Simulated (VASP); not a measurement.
These are PBE GGA, VASP's PBE PAW potentials (set 64) (plane waves; VASP) values and carry that method's errors.

VASP input:

**INCAR**
```
LORBIT=10
LWAVE=.False.
PREC=Accurate
NELM=100   # most electronic steps
LASPH=.True.
ISIF=2   # forces and stress, cell fixed
SYSTEM=MnAs
ISMEAR=1
ALGO=Normal
LMAXMIX=4   # l cut-off of mixed one-centre charges
LREAL=.False.   # projection in real space or not
GGA=PE   # PBE
MAGMOM=2*3.6 2*0.0
EDIFF=1E-6
ENCUT=400
SIGMA=0.1   # width (eV)
ISPIN=2
LCHARG=.False.
```

KPOINTS:
```
Regular mesh
0
Gamma
  2 2 1
```

POSCAR:
```
MnAs
1
    1.8104810000    -3.2532210000     0.0000000000
    1.8104810000     3.2532210000     0.0000000000
    0.0000000000     0.0000000000     5.6994760000
Mn As
2 2
Direct
  0.0000000000   0.0000000000   0.5000000000
  0.0000000000   0.0000000000   0.0000000000
  0.3333330000   0.6666670000   0.2500000000
  0.6925820000   0.3592480000   0.7500000000
```

POTCAR, in this order: Mn_pv As (PBE.64 set). Program: vasp_std.

Gaps are read on the run's mesh, which can miss a band edge. The moments were started parallel, and other spin orders were not tried in this run.

Problem. Estimate the energy per atom (σ→0), cell moment, pressure, largest force, band gap (on the k-mesh).

Solution. 
```
Item                                                        Result
------------------------  ----------------------------------------
energy per atom (σ→0)                               -7112 meV/atom
cell moment                                                6.50 μB
band gap (on the k-mesh)  none (metal, semimetal or under 0.01 eV)
pressure                                                 -3.51 GPa
largest force                                           0.576 eV/Å
```

OSZICAR:
```
...
DAV:  11    -0.284464777318E+02   -0.23619E-01   -0.29026E-02   470   0.130E+00    0.525E-01
DAV:  12    -0.284476541701E+02   -0.11764E-02   -0.31080E-03   484   0.423E-01    0.214E-01
DAV:  13    -0.284478366899E+02   -0.18252E-03   -0.43397E-04   448   0.158E-01    0.150E-01
DAV:  14    -0.284479253206E+02   -0.88631E-04   -0.10762E-04   464   0.109E-01    0.867E-02
DAV:  15    -0.284479928306E+02   -0.67510E-04   -0.10208E-04   448   0.103E-01    0.244E-02
DAV:  16    -0.284479968181E+02   -0.39874E-05   -0.17861E-05   440   0.332E-02    0.109E-02
DAV:  17    -0.284479971053E+02   -0.28719E-06   -0.12399E-06   236   0.110E-02
   1 F= -.28447997E+02 E0= -.28449204E+02  d E =0.362037E-02  mag=     6.4996
```

The compound is MnAs in the NiAs type structure. The cell was not relaxed at this level, atoms are displaced from their ideal sites. The k-mesh is coarse (spacing up to 1.10 per Å, 2π included), so the numbers may not be converged in it. The run is one of a series of settings (KPOINTS 2×2×1 Γ-centred mesh against the base run), some of them coarse on purpose.
